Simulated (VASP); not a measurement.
A 63-atom supercell of InP (zinc blende) holds P vacancy in charge state +2. It is relaxed twice, with the total moment held at 1 and at 3 μB. These are PBE GGA, VASP's PBE PAW potentials (set 64) (plane waves; VASP) values and carry that method's errors. Settings: PREC = Normal, LREAL = Auto, ISYM = 0, NELECT = 249.0, EDIFF = 1E-5, 400 eV cut-off, 1×1×1 Γ-centred mesh, Gaussian smearing of 0.050 eV, potentials In P.

The cell is charged, with a uniform compensating background. The supercell is sampled at Γ alone, which is coarse: total energies, pressure and levels can be off, energies of defects by several tenths of an eV.

Which spin state lies lower, and by how much?

The state with 1 μB lies lower, by 0.76 eV. In both states the top of the valence band is partly empty: holes are spread over the supercell rather than bound at the vacancy. The difference is thus mainly the cost of lifting an electron from the valence band to a higher level, not a spin splitting of a localised defect level.

The cell is a supercell with a defect, built from InP (zinc blende).
